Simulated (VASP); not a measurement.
ZrS2 has the trigonal space group P-3m1 (No. 164), the CdI2 type structure, Pearson symbol hP3. Cell: a = 3.691 Å, b = 3.691 Å, c = 6.042 Å, α = 90.00°, β = 90.00°, γ = 120.00°. Zr on 1a sees 6 S at 2.570 Å (octahedral). S on 2d is surrounded by 3 Zr at 2.570 Å (trigonal pyramidal). (Neighbours: up to the widest gap in distance over summed covalent radii, below 1.35, at either atom; cation-cation and far metal-metal contacts left out.)

These are r2SCAN meta-GGA, VASP's PBE PAW potentials (set 64) (plane waves; VASP) values and carry that method's errors. Numerical set-up: 480 eV cut-off, 6×6×4 Γ-centred mesh, Gaussian smearing of 0.050 eV, potentials Zr_sv S.

Each relaxation starts from this cell; other phases were not tried.

**Question.** The cell is relaxed at 1 GPa. What happens?

**Answer.** The volume per atom goes from 23.75 to 22.89 Å³ (-3.7 %), and the cell becomes a = b = 3.675 Å, c = 5.871 Å, α = β = 90.00°, γ = 120.00°, space group P-3m1. The gap on the mesh goes from 1.38 to 1.21 eV.

Failed runs are left out, and for metals the shear rows, which the mesh's noise covers.

The compound is ZrS2 in the 1T layered structure.
